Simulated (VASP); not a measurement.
Here is the system:

```
CELL_PARAMETERS angstrom
      0.00000     2.29540     2.29540
      2.29540     0.00000     2.29540
      2.29540     2.29540     0.00000
ATOMIC_POSITIONS crystal
  Li 0.26634 0.23366 0.23366
  Li 0.75000 0.75000 0.75000
  O  0.00000 0.00000 0.00000
```

Computed with PBEsol GGA, VASP's PBE PAW potentials (set 64) (plane waves; VASP). Numerical set-up: 600 eV cut-off, 8×8×8 Γ-centred mesh, Gaussian smearing of 0.050 eV, potentials Li_sv O.

Question: Which forces act on the atoms, in eV/Å?

Answer: 
```
atom      Fx     Fy     Fz
----  ------  -----  -----
Li1    0.379  0.000  0.000
Li2   -0.174  0.000  0.000
O3    -0.205  0.000  0.000
```

Question: Give the stress tensor in GPa (positive for a compressed cell).

Answer: 
```
-0.25   0.00   0.00
 0.00  -0.44   0.23
 0.00   0.23  -0.44
```
The pressure is its mean diagonal, -0.38 GPa.

The compound is Li2O in the antifluorite structure. This cell was strained or had an atom moved on purpose.
